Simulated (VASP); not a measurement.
# TcRh (Imma) in VASP: a series of runs

TcRh is run at these levels: PBEsol; tasks: single point, relaxation of volume and atoms at fixed shape.

Everything below comes from runs of VASP 6.6.1. Logs are shortened: lines on timing, memory, paths and dates and some standing lists are left out, and cuts for length are marked.

### 1 The cell of the first run

It takes space group Imma (No. 74, orthorhombic). Conventional cell: a = 5.371 Å, b = 7.596 Å, c = 5.371 Å, α = 90.00°, β = 90.00°, γ = 90.00°. Within 3.5 Å of Tc (site symmetry 2/m) lie 4 Tc at 2.69 Å and 8 Rh at 2.69 Å. Within 3.5 Å of Tc (site symmetry 2/m) lie 6 Tc at 2.69 Å and 6 Rh at 2.69 Å. Within 3.5 Å of Rh (site symmetry 2/m) lie 8 Tc at 2.69 Å and 4 Rh at 2.69 Å. Within 3.5 Å of Rh (site symmetry 2/m) lie 6 Tc at 2.69 Å and 6 Rh at 2.69 Å.

### 2 Single point, PBEsol

Contents of INCAR:

```
SYSTEM = TcRh
  ALGO = Normal
  EDIFF = 1E-6
  ENCUT = 500
  GGA = PS
  GGA_COMPAT = .FALSE.
  ISIF = 2
  ISMEAR = -1
  LASPH = .TRUE.
  LCHARG = .TRUE.
  LELF = .TRUE.
  LREAL = .FALSE.
  LVHAR = .TRUE.
  LWAVE = .FALSE.
  NBANDS = 66
  NELM = 120
  PREC = Accurate
  SIGMA = 0.05
```

Contents of KPOINTS:

```
k-points
0
G
  5 5 5
  0 0 0
```

Contents of POSCAR:

```
TcRh
1.0
    0.0000000000      3.7982186169      3.7982186169
    3.7982186169      0.0000000000      3.7982186169
    3.7982186169      3.7982186169      0.0000000000
Tc Rh
4 4
Direct
    0.0000000000      0.0000000000      0.0000000000
    0.0000000000      0.0000000000      0.5000000000
    0.0000000000      0.5000000000      0.5000000000
    0.5000000000      0.5000000000      0.5000000000
    0.0000000000      0.5000000000      0.0000000000
    0.5000000000      0.0000000000      0.0000000000
    0.5000000000      0.0000000000      0.5000000000
    0.5000000000      0.5000000000      0.0000000000
```

Potentials or basis: VASP PAW PBE potentials, release 64 (Tc_pv, Rh_pv).

Command:

```console
$ cat potpaw_PBE.64/Tc_pv/POTCAR potpaw_PBE.64/Rh_pv/POTCAR > POTCAR
$ mpirun -np 1 vasp_std > vasp.out
```

OUTCAR:

```text
SYSTEM = TcRh
   EDIFF = 1E-6
   ENCUT = 500
   GGA = PS
   ISIF = 2
   ISMEAR = -1
   LASPH = .TRUE.
   LREAL = .FALSE.
   NELM = 120
   PREC = Accurate

 ion  position               nearest neighbor table
   1  0.000  0.000  0.000-   2 2.69   5 2.69   6 2.69   2 2.69   3 2.69   7 2.69   3 2.69   5 2.69
                             8 2.69   6 2.69   7 2.69   8 2.69
   2  0.000  0.000  0.500-   1 2.69   3 2.69   7 2.69   1 2.69   5 2.69   6 2.69   3 2.69   4 2.69
                             5 2.69   4 2.69   6 2.69   7 2.69
   3  0.000  0.500  0.500-   2 2.69   4 2.69   5 2.69   1 2.69   5 2.69   8 2.69   1 2.69   2 2.69
                             7 2.69   4 2.69   7 2.69   8 2.69
   4  0.500  0.500  0.500-   3 2.69   7 2.69   8 2.69   5 2.69   6 2.69   8 2.69   2 2.69   6 2.69
                             7 2.69   2 2.69   3 2.69   5 2.69
   5  0.000  0.500  0.000-   1 2.69   3 2.69   8 2.69   2 2.69   3 2.69   4 2.69   1 2.69   2 2.69
                             6 2.69   4 2.69   6 2.69   8 2.69
   6  0.500  0.000  0.000-   1 2.69   7 2.69   8 2.69   2 2.69   4 2.69   7 2.69   4 2.69   5 2.69
                             8 2.69   1 2.69   2 2.69   5 2.69
   7  0.500  0.000  0.500-   2 2.69   4 2.69   6 2.69   1 2.69   6 2.69   8 2.69   3 2.69   4 2.69
                             8 2.69   1 2.69   2 2.69   3 2.69
   8  0.500  0.500  0.000-   4 2.69   5 2.69   6 2.69   3 2.69   4 2.69   7 2.69   1 2.69   6 2.69
                             7 2.69   1 2.69   3 2.69   5 2.69

  LATTYP: Found a face centered cubic cell.
 ALAT       =     7.5964372338

  Lattice vectors:

 A1 = (   0.0000000000,   3.7982186169,   3.7982186169)
 A2 = (   3.7982186169,   0.0000000000,   3.7982186169)
 A3 = (   3.7982186169,   3.7982186169,   0.0000000000)

Analysis of symmetry for initial positions (statically):
=====================================================================
 Subroutine PRICEL returns:
 Original cell was already a primitive cell.

 Routine SETGRP: Setting up the symmetry group for a
 face centered cubic supercell.

 Subroutine GETGRP returns: Found  8 space group operations
 (whereof  4 operations were pure point group operations)
 out of a pool of 48 trial point group operations.

The static configuration has the point symmetry C_2h.
 The point group associated with its full space group is D_2h.

Analysis of symmetry for dynamics (positions and initial velocities):
=====================================================================
 Subroutine PRICEL returns:
 Original cell was already a primitive cell.

 Routine SETGRP: Setting up the symmetry group for a
 face centered cubic supercell.

 Subroutine GETGRP returns: Found  8 space group operations
 (whereof  4 operations were pure point group operations)
 out of a pool of 48 trial point group operations.
[... 124 lines left out ...]
   PSTRESS=    0.0 pullay stress
   NELECT =     112.0000    total number of electrons
   NUPDOWN=      -1.0000    fix difference up-down
   EMIN   =  10.00;   EMAX   =-10.00  energy-range for DOS
   EFERMI =   0.00;   METHOD = LEGACY
   ISMEAR =    -1;   SIGMA  =   0.05  broadening in eV -4-tet -1-fermi 0-gaus
   EFERMI_NEDOS =   21; number of points for ismear=-14 and -15
   IALGO  =     38    algorithm
   IMIX   =      4    mixing-type and parameters
     AMIX     =   0.40;   BMIX     =  1.00
     AMIX_MAG =   1.60;   BMIX_MAG =  1.00
  volume/ion in A,a.u.               =      13.70        92.44
  Fermi-wavevector in a.u.,A,eV,Ry     =   1.649014  3.116184 36.997582  2.719246
  Thomas-Fermi vector in A             =   2.738205
   LORBIT       =      0    0 simple, 1 ext, 2 COOP (PROOUT), +10 PAW based schemes
   GGA     = PS    functional components
   LHFCALC =     F    Hartree Fock is set to
   AEXX    =    0.0000 exact exchange contribution
   IVDW    =     0    specifies the selected vdW correction
   LEPSILON=     F    determine dielectric tensor
   LRPA    =     F    only Hartree local field effects (RPA)
 non-spin polarized calculation
  energy-cutoff  :      500.00
  volume of cell :      109.59
 maximum number of plane-waves:      2812
   NGX = 19   NGY = 19   NGZ = 19

 number of electron     112.0000025 magnetization

 Free energy of the ion-electron system (eV)
  ---------------------------------------------------
  ext. energy  EPLUGINS =         0.00000000
  ---------------------------------------------------
  free energy    TOTEN  =       -78.13267962 eV

  energy without entropy =      -78.06145765  energy(sigma->0) =      -78.09706864

 E-fermi :  12.7509     XC(G=0): -14.2313

 val. band max:       12.7409474938   @ k =   0.4000   0.0000  -0.4000
 cond. band min:      12.7570963692   @ k =   0.4000   0.0000   0.4000
 fundamental gap:      0.0161488754
 Fermi energy:        12.7509126937

 k-point     1 :       0.0000    0.0000    0.0000
  band No.  band energies     occupation
      1     -34.3200      2.00000
      2     -34.2567      2.00000
      3     -34.1610      2.00000
      4     -34.1259      2.00000
      5     -34.1227      2.00000
      6     -34.0236      2.00000
[... 1645 lines left out ...]
     65      14.5041      0.00000
     66      15.1194      0.00000

 [... further k-points ...]

------------------------ aborting loop because EDIFF is reached ----------------------------------------

  FORCE on cell =-STRESS in cart. coord.  units (eV):
  Direction    XX          YY          ZZ          XY          YZ          ZX
  --------------------------------------------------------------------------------------
  -------------------------------------------------------------------------------------
  Total        0.1628244     -1.2521388      0.1628244      0.0000000     -0.0000000     -0.3528136
  in kB        2.3804567    -18.3059892      2.3804567      0.0000000     -0.0000000     -5.1580556
  external PRESSURE =      -4.5150252 kB  Pullay stress =       0.0000000 kB

 VOLUME and BASIS-vectors are now :
 -----------------------------------------------------------------------------
  energy-cutoff  :      500.00
  volume of cell :      109.59
      direct lattice vectors                 reciprocal lattice vectors
     0.000000000  3.798218617  3.798218617    -0.131640659  0.131640659  0.131640659
     3.798218617  0.000000000  3.798218617     0.131640659 -0.131640659  0.131640659
     3.798218617  3.798218617  0.000000000     0.131640659  0.131640659 -0.131640659

 POSITION                                       TOTAL-FORCE (eV/Angst)
 -----------------------------------------------------------------------------------
      0.00000      0.00000      0.00000        -0.000000      0.000000      0.000000
      1.89911      1.89911      0.00000        -0.000000      0.000000      0.000000
      3.79822      1.89911      1.89911        -0.000000      0.000000      0.000000
      3.79822      3.79822      3.79822        -0.000000      0.000000      0.000000
      1.89911      0.00000      1.89911        -0.000000     -0.000000      0.000000
      0.00000      1.89911      1.89911         0.000000     -0.000000      0.000000
      1.89911      3.79822      1.89911        -0.000000      0.000000      0.000000
      1.89911      1.89911      3.79822        -0.000000      0.000000     -0.000000
 -----------------------------------------------------------------------------------
    total drift:                                0.000000     -0.000000      0.000000

  FREE ENERGIE OF THE ION-ELECTRON SYSTEM (eV)
  ---------------------------------------------------
  free  energy   TOTEN  =       -78.1326796236 eV

  energy  without entropy=      -78.0614576507  energy(sigma->0) =      -78.09706864
```

Run time: 2.3 min. Hardware: 1 thread of AMD EPYC 9R45 (Zen 5), shared host; peak memory 0.29 GiB.

Results:

* Free energy: -78.1327 eV
* Pressure: -0.5 GPa
* Band gap on the k mesh: zero (bands 56 and 57 overlap by 1.47 eV)

Caveat: the PAW data sets were made with another functional, which shifts forces and pressure a little.

### 3 Relaxation of volume and atoms at fixed shape, PBEsol

This run uses another cell than the first one, of 13.99 Å³/atom.

Contents of INCAR:

```
SYSTEM = TcRh
PREC = Accurate
ENCUT = 500
EDIFF = 1E-7
ISMEAR = -1
SIGMA = 0.05
LREAL = .False.
LASPH = .True.
NELM = 120
ALGO = Normal
ISIF = 8
LWAVE = .False.
LCHARG = .False.
GGA = PS
IBRION = 2
NSW = 80
EDIFFG = -0.03
GGA_COMPAT = .False.
NELMIN = 4
```

Contents of KPOINTS:

```
regular mesh
0
Gamma
  5 5 5
  0 0 0
```

Changes to POSCAR since step 2:

```diff
@@ -2,5 +2,5 @@
 1.0
-    0.0000000000      3.7982186169      3.7982186169
-    3.7982186169      0.0000000000      3.7982186169
-    3.7982186169      3.7982186169      0.0000000000
+    0.0000000000      3.8250000000      3.8250000000
+    3.8250000000      0.0000000000      3.8250000000
+    3.8250000000      3.8250000000      0.0000000000
 Tc Rh
```

Potentials or basis: VASP PAW PBE potentials, release 64 (Tc_pv, Rh_pv).

Command:

```console
$ cat potpaw_PBE.64/Tc_pv/POTCAR potpaw_PBE.64/Rh_pv/POTCAR > POTCAR
$ mpirun -np 1 vasp_std > vasp.out
```

Wall time 6.7 min (1 thread of AMD EPYC 9R45 (Zen 5), shared host); peak memory 0.3 GiB.

It converged, with:

- Free energy: -78.1356 eV
- Relaxed volume: 13.69 Å³/atom
- Relaxed cell: a = 5.370 Å, b = 5.370 Å, c = 5.370 Å, α = 60.00°, β = 60.00°, γ = 60.00°
- Space group after relaxing (to 0.1 Å): Imma (No. 74)
- Energy gained by relaxing: 6.7 meV/atom
- Ionic steps: 3
- Pressure after relaxing: -0.2 GPa
- Band gap on the k mesh: zero (bands 56 and 57 overlap by 1.47 eV)

Stress tensor (GPa, compression positive):
```
 0.50  0.00 -0.52
 0.00 -1.58  0.00
-0.52  0.00  0.50
```

Step by step:
```
step  energy change (eV)  largest force (eV/Å)  pressure (GPa)  volume (Å³)
   1              0.0000                0.0000           -6.81       111.92
   2              0.4363                0.0000           24.29       102.56
   3             -0.0539                0.0000           -0.20       109.51
```

Final structure:
```
Tc Rh
1.0
     0.00000    3.79727    3.79727
     3.79727    0.00000    3.79727
     3.79727    3.79727    0.00000
Tc Rh
4 4
Direct
  0.00000 0.00000 0.00000
  0.00000 0.00000 0.50000
  0.00000 0.50000 0.50000
  0.50000 0.50000 0.50000
  0.00000 0.50000 0.00000
  0.50000 0.00000 0.00000
  0.50000 0.00000 0.50000
  0.50000 0.50000 0.00000
```

Levels at points of the mesh, in eV from the Fermi level:
| k point | band 53 | band 54 | band 55 | band 56 | band 57 | band 58 | band 59 | band 60 |
| --- | --- | --- | --- | --- | --- | --- | --- | --- |
| (0.00, 0.00, 0.00) | 0.86 | 1.01 | 1.06 | 1.18 | 1.32 | 1.63 | 1.80 | 1.96 |

Caveat: the PAW data sets were made with another functional, which shifts forces and pressure a little.
